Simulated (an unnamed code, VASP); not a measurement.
# Mg4MoSe2 (MoSe2 on Mg): VASP beside the unnamed code

Wanted: the spread between two codes on one cell, functional and k mesh. The structure shown is the end of the VASP relaxation below.

Calculated with the unnamed code; plane waves, with VASP 6.6.1 beside it; single point at PBE with D3(BJ).

### Step 1. Set-up

The cell holds 7 atoms: 4 Mg, 1 Mo and 2 Se. Its edges and angles: a = 3.278 Å, b = 3.278 Å, c = 30.746 Å, α = 90.0°, β = 90.0°, γ = 120.0°. It derives from MoSe2. As first built, before any earlier steps moved the atoms (in the runner's words): MoSe2 on 4 layers of Mg, the metal strained to the sheet. Vacuum lies along c.

Coordinates:

```cif
data_structure
_symmetry_space_group_name_H-M 'P 1'
_symmetry_Int_Tables_number 1
_cell_length_a 3.2776
_cell_length_b 3.2776
_cell_length_c 30.7464
_cell_angle_alpha 90.000
_cell_angle_beta 90.000
_cell_angle_gamma 120.000
_cell_volume 286.05
loop_
_atom_site_label
_atom_site_type_symbol
_atom_site_fract_x
_atom_site_fract_y
_atom_site_fract_z
_atom_site_occupancy
Mg1 Mg 0.00000 0.00000 0.26019 1
Mg2 Mg 0.33333 0.66667 0.34355 1
Mg3 Mg 0.00000 0.00000 0.42319 1
Mg4 Mg 0.33333 0.66667 0.50162 1
Mo5 Mo 0.33333 0.66667 0.63125 1
Se6 Se 0.66667 0.33333 0.57508 1
Se7 Se 0.66667 0.33333 0.68581 1
```

### Step 2. VASP: relaxation, PBE with D3(BJ)

This run makes the geometry at which the two programs are then compared.

Lines of VASP's logs that name or quote its potential files are left out.

The input, INCAR:

```
SYSTEM = Mg4MoSe2
PREC = Normal
ENCUT = 330
EDIFF = 1E-05
NELM = 120
ISMEAR = 1
SIGMA = 0.1
LREAL = .FALSE.
ALGO = Fast
GGA = PE
IVDW = 12
NBANDS = 24
LASPH = .TRUE.
LORBIT = 11
LWAVE = .FALSE.
LCHARG = .FALSE.
KPAR = 4
IBRION = 2
NSW = 50
ISIF = 2
EDIFFG = -0.03
POTIM = 0.5
MAXMIX = 40
IDIPOL = 3
LDIPOL = .TRUE.
DIPOL = 0.5 0.5 0.497
```

The input, POSCAR:

```
Mg4MoSe2
1.0
    3.2776430400      0.0000000000      0.0000000000
   -1.6388215200      2.8385221370      0.0000000000
    0.0000000000      0.0000000000     30.7463504090
Mg Mo Se
4 1 2
Selective dynamics
Direct
    0.0000000000      0.0000000000      0.2601934830  F F F
    0.3333333330      0.6666666670      0.3435462850  F F F
    0.0000000000      0.0000000000      0.4236496720  T T T
    0.3333333330      0.6666666670      0.5059313480  T T T
    0.3333333330      0.6666666670      0.6483542200  T T T
    0.6666666670      0.3333333330      0.5937466480  T T T
    0.6666666670      0.3333333330      0.7029617920  T T T
```

The input, KPOINTS:

```
Automatic mesh
0
Gamma
9 9 1
0 0 0
```

The projector-augmented-wave data sets are Mg, Mo_sv and Se (PBE family, release 64).

On the command line:

```bash
> mpirun -np 4 vasp_std
```

Numbers of over 12 decimals in the logs are rounded to 6 here.

The log of the run:

```text
[banner, memory and clock lines left out]
running    4 mpi-ranks, on    1 nodes
 distrk:  each k-point on    1 cores,    4 groups
 distr:  one band on    1 cores,    1 groups

 POSCAR found type information on POSCAR MgMoSe
 POSCAR found :  3 types and       7 ions
 LDA part: xc-table for (Slater+PW92), standard interpolation
 POSCAR, INCAR and KPOINTS ok, starting setup
 FFT: planning ... GRIDC
 FFT: planning ... GRID_SOFT
 FFT: planning ... GRID
 WAVECAR not read
 entering main loop
       N       E                     dE             d eps       ncg     rms          rms(c)
DAV:   1     0.122800702816E+03    0.12280E+03   -0.12855E+04   768   0.767E+02
DAV:   2    -0.139174411179E+02   -0.13672E+03   -0.12842E+03   776   0.173E+02
DAV:   3    -0.261227170284E+02   -0.12205E+02   -0.11998E+02   768   0.463E+01
DAV:   4    -0.264420319354E+02   -0.31931E+00   -0.31722E+00   728   0.774E+00
DAV:   5    -0.264510132559E+02   -0.89813E-02   -0.89552E-02   848   0.118E+00    0.175E+01
RMM:   6    -0.263873320206E+02    0.63681E-01   -0.49839E+00   594   0.113E+01    0.893E+00
RMM:   7    -0.730554941825E+02   -0.46668E+02   -0.34915E+01   804   0.141E+01    0.168E+01
RMM:   8    -0.295578017412E+02    0.43498E+02   -0.84849E+00   704   0.846E+00    0.818E+00
RMM:   9    -0.278890541009E+02    0.16687E+01   -0.61731E-01   603   0.281E+00    0.553E+00
RMM:  10    -0.258778417543E+02    0.20112E+01   -0.48129E-01   616   0.240E+00    0.372E+00
RMM:  11    -0.256533481876E+02    0.22449E+00   -0.29889E-01   650   0.186E+00    0.288E+00
RMM:  12    -0.256198847070E+02    0.33463E-01   -0.51326E-02   724   0.720E-01    0.271E+00
RMM:  13    -0.256269940866E+02   -0.71094E-02   -0.91485E-03   712   0.272E-01    0.277E+00
RMM:  14    -0.253384916966E+02    0.28850E+00   -0.28397E-01   856   0.233E+00    0.736E-01
[...]
RMM:  18    -0.253345838674E+02    0.39384E-03   -0.95842E-04   670   0.112E-01    0.101E-01
RMM:  19    -0.253344227810E+02    0.16109E-03   -0.31536E-04   609   0.567E-02    0.647E-02
RMM:  20    -0.253344401499E+02   -0.17369E-04   -0.14744E-04   549   0.471E-02    0.153E-02
RMM:  21    -0.253344782991E+02   -0.38149E-04   -0.41590E-05   473   0.220E-02    0.119E-02
RMM:  22    -0.253345497692E+02   -0.71470E-04   -0.25481E-05   427   0.178E-02    0.217E-02
RMM:  23    -0.253345782454E+02   -0.28476E-04   -0.11118E-05   390   0.143E-02    0.433E-03
RMM:  24    -0.253346043762E+02   -0.26131E-04   -0.50739E-06   370   0.907E-03    0.354E-03
RMM:  25    -0.253346093914E+02   -0.50153E-05   -0.12074E-06   223   0.462E-03
   1 F= -.27557974E+02 E0= -.27556097E+02  d E =-.275580E+02
[... from here on, the cycles between the ionic steps are left out ...]
   2 F= -.27566019E+02 E0= -.27564057E+02  d E =-.804449E-02
   3 F= -.27566019E+02 E0= -.27564064E+02  d E =-.804454E-02
  25 F= -.27632436E+02 E0= -.27630214E+02  d E =-.188780E-01
  26 F= -.27632684E+02 E0= -.27630370E+02  d E =-.191254E-01
  27 F= -.27636314E+02 E0= -.27634140E+02  d E =-.363086E-02
  28 F= -.27638704E+02 E0= -.27636781E+02  d E =-.602023E-02
  29 F= -.27640112E+02 E0= -.27638239E+02  d E =-.140844E-02
  30 F= -.27640722E+02 E0= -.27638932E+02  d E =-.201775E-02
  31 F= -.27640825E+02 E0= -.27639106E+02  d E =-.103287E-03
  32 F= -.27640941E+02 E0= -.27639196E+02  d E =-.219964E-03
  33 F= -.27640942E+02 E0= -.27639201E+02  d E =-.220402E-03
  34 F= -.27640944E+02 E0= -.27639202E+02  d E =-.222896E-03
  35 F= -.27641134E+02 E0= -.27639387E+02  d E =-.189632E-03
  36 F= -.27641387E+02 E0= -.27639629E+02  d E =-.442255E-03
 curvature:  -3.59 expect dE=-0.325E-03 dE for cont linesearch -0.118E-05
 trial: gam= 0.39866 g(F)=  0.906E-04 g(S)=  0.000E+00 ort = 0.855E-05 (trialstep = 0.212E+01)
 search vector abs. value=  0.133E-03
 bond charge predicted
       N       E                     dE             d eps       ncg     rms          rms(c)
DAV:   1    -0.253370181849E+02    0.14851E-03   -0.14224E-02   632   0.535E-01    0.838E-02
RMM:   2    -0.253370624138E+02   -0.44229E-04   -0.67957E-04   581   0.118E-01    0.126E-02
RMM:   3    -0.253370726374E+02   -0.10224E-04   -0.78428E-05   526   0.422E-02    0.537E-03
RMM:   4    -0.253370745978E+02   -0.19604E-05   -0.12472E-05   345   0.171E-02
  37 F= -.27641487E+02 E0= -.27639760E+02  d E =-.100503E-03
 trial-energy change:   -0.000101  1 .order   -0.000084   -0.000200    0.000031
 step:   1.8337(harm=  1.8337)  dis= 0.00293  next Energy=   -27.641473 (dE=-0.862E-04)
 reached required accuracy - stopping structural energy minimisation
```

Hardware: 4 MPI ranks of AMD EPYC 7R43 (Zen 3), shared host.

From OUTCAR (step 2):

```text
ion  position               nearest neighbor table
   1  0.000  0.000  0.260-   2 3.19   2 3.19   2 3.19
   2  0.333  0.667  0.344-   3 3.11   3 3.11   3 3.11   1 3.19   1 3.19   1 3.19
   3  0.000  0.000  0.424-   2 3.11   2 3.11   2 3.11   4 3.16   4 3.16   4 3.16
   4  0.333  0.667  0.506-   3 3.16   3 3.16   3 3.16
   5  0.333  0.667  0.648-   7 2.53   6 2.53   7 2.53   6 2.53   7 2.53   6 2.53
   6  0.667  0.333  0.594-   5 2.53   5 2.53   5 2.53
   7  0.667  0.333  0.703-   5 2.53   5 2.53   5 2.53

  LATTYP: Found a hexagonal cell.
 ALAT       =     3.2776430400
 C/A-ratio  =     9.3806281019

 Subroutine GETGRP returns: Found  6 space group operations
 (whereof  6 operations were pure point group operations)

The static configuration has the point symmetry C_3v.

 Found     12 irreducible k-points:

   k-points           NKPTS =     12   k-points in BZ     NKDIM =     12   number of bands    NBANDS=     24

   dimension x,y,z NGX =    16 NGY =   16 NGZ =  140
   dimension x,y,z NGXF=    32 NGYF=   32 NGZF=  280

   ENCUT  =  330.0 eV  24.25 Ry    4.92 a.u.   4.85  4.85 45.54*2*pi/ulx,y,z

   NELECT =      34.0000    total number of electrons

 k-points in reciprocal lattice and weights: Automatic mesh
   0.00000000  0.00000000  0.00000000       0.012
   0.11111111  0.00000000  0.00000000       0.074
   0.22222222  0.00000000  0.00000000       0.074
   0.33333333  0.00000000  0.00000000       0.074
   0.44444444  0.00000000  0.00000000       0.074
   0.11111111  0.11111111  0.00000000       0.074
   0.22222222  0.11111111  0.00000000       0.148
   0.33333333  0.11111111  0.00000000       0.148
   0.44444444  0.11111111  0.00000000       0.074
   0.22222222  0.22222222  0.00000000       0.074
   0.33333333  0.22222222  0.00000000       0.148
   0.33333333  0.33333333  0.00000000       0.025

 Edisp (eV)   -2.30421

 dipolmoment           0.000000      0.000000      0.031874 electrons x Angstroem

 average (electrostatic) potential at core
       1 -41.5186       2 -41.2106       3 -41.1446       4 -41.6334       5 -82.0177
       6 -59.0588       7 -58.6408

 E-fermi :   0.6213

 k-point     1 :       0.0000    0.0000    0.0000
  band No.  band energies     occupation
    ...
     13      -2.5977      2.00000
     14      -1.6620      2.00000
     15      -1.6620      2.00000
     16      -1.3455      2.00000
     17      -0.8129      2.00000
     18       1.3077     -0.00000
     19       1.9161     -0.00000
     20       1.9161     -0.00000
     21       2.5321     -0.00000
     22       2.5321     -0.00000
    ...

 k-point     2 :       0.1111    0.0000    0.0000
  band No.  band energies     occupation
    ...
     13      -2.4399      2.00000
     14      -1.9404      2.00000
     15      -1.9141      2.00000
     16      -1.1731      2.00000
     17      -0.7158      2.00000
     18       0.9994     -0.00000
     19       1.8269     -0.00000
     20       1.8711     -0.00000
     21       1.9883     -0.00000
     22       2.5648     -0.00000
    ...

 k-point     3 :       0.2222    0.0000    0.0000
  band No.  band energies     occupation
    ...
     13      -2.5295      2.00000
     14      -2.0971      2.00000
     15      -2.0185      2.00000
     16      -1.3513      2.00000
     17      -0.4008      2.00000
     18       0.6948      0.05694
     19       1.5340     -0.00000
     20       1.6894     -0.00000
     21       2.3699     -0.00000
     22       2.8485      0.00000
    ...

 Edisp (eV)   -2.30441

  Total      -1.52280    -1.52280    -0.34800     0.00000     0.00000     0.00000
  in kB      -8.52917    -8.52917    -1.94913     0.00000     0.00000     0.00000
  external pressure =       -6.34 kB  Pullay stress =        0.00 kB

  energy-cutoff  :      330.00
  volume of cell :      286.05
      direct lattice vectors                 reciprocal lattice vectors
     3.277643040  0.000000000  0.000000000     0.305097287  0.176148001  0.000000000
    -1.638821520  2.838522137  0.000000000     0.000000000  0.352296002  0.000000000
     0.000000000  0.000000000 30.746350409     0.000000000  0.000000000  0.032524185

 POSITION                                       TOTAL-FORCE (eV/Angst)
 -----------------------------------------------------------------------------------
      0.00000      0.00000      8.00000        -0.000000     -0.000000      0.076986
     -0.00000      1.89235     10.56279         0.000000      0.000000     -0.067467
      0.00000      0.00000     13.01144         0.000000      0.000000     -0.003707
     -0.00000      1.89235     15.42311         0.000000     -0.000000     -0.008593
     -0.00000      1.89235     19.40867        -0.000000     -0.000000      0.000331
      1.63882      0.94617     17.68151        -0.000000      0.000000     -0.009853
      1.63882      0.94617     21.08619        -0.000000      0.000000      0.012302
 -----------------------------------------------------------------------------------
    total drift:                                0.000005     -0.000004     -0.003717

  FREE ENERGIE OF THE ION-ELECTRON SYSTEM (eV)
  ---------------------------------------------------
  free  energy   TOTEN  =       -27.6414871656 eV

  energy  without entropy=      -27.6363054885  energy(sigma->0) =      -27.63975994

 reached required accuracy - stopping structural energy minimisation

 vacuum level on the upper side and lower side of the slab         4.781         4.152

 total charge
# of ion       s       p       d       tot
------------------------------------------
    1        0.217   0.103   0.007   0.326
    2        0.211   0.122   0.011   0.345
    3        0.212   0.129   0.012   0.353
    4        0.212   0.113   0.017   0.342
    5        2.261   6.172   3.962  12.395
    6        1.473   2.356   0.074   3.903
    7        1.478   2.322   0.064   3.865
--------------------------------------------------
tot          6.063  11.318   4.148  21.529

[... 3 further parts left out ...]
```

CONTCAR:

```
Mg4MoSe2
   1.00000000000000
     3.2776430400000001    0.0000000000000000    0.0000000000000000
    -1.6388215200000000    2.8385221370000000    0.0000000000000000
     0.0000000000000000    0.0000000000000000   30.7463504090000015
  Mg              Mo              Se
     4     1     2
Selective dynamics
Direct
     0.0000000000000000    0.0000000000000000    0.2601934830000019   F   F   F
     0.3333333329999988    0.6666666670000012    0.3435462850000022   F   F   F
     0.0000000000000000    0.0000000000000000    0.4231863365699237   T   T   T
     0.3333333329999988    0.6666666670000012    0.5016241133341226   T   T   T
     0.3333333329999988    0.6666666670000012    0.6312511627093581   T   T   T
     0.6666666670000012    0.3333333329999988    0.5750767297775574   T   T   T
     0.6666666670000012    0.3333333329999988    0.6858112653845071   T   T   T
```

This run has no spin polarisation, so a moment on Mo, if there is one, isn't seen. The run keeps the 6 symmetry operations of its start, so it cannot find a distortion of lower symmetry.

[end of part 1 of 2]

[Lines on the potential files, build, host, timing and source positions are cut from VASP's logs without a mark.]

[Logs are printed without paths, hosts, clocks, repeated set-up lines and the standing remarks that a program may print on its own settings, such as how far it seeks lower states.]

[Hosts, paths, dates, database ids (printed as entryN), source tags and the programs' standing remarks are cut or masked in the printed files.]
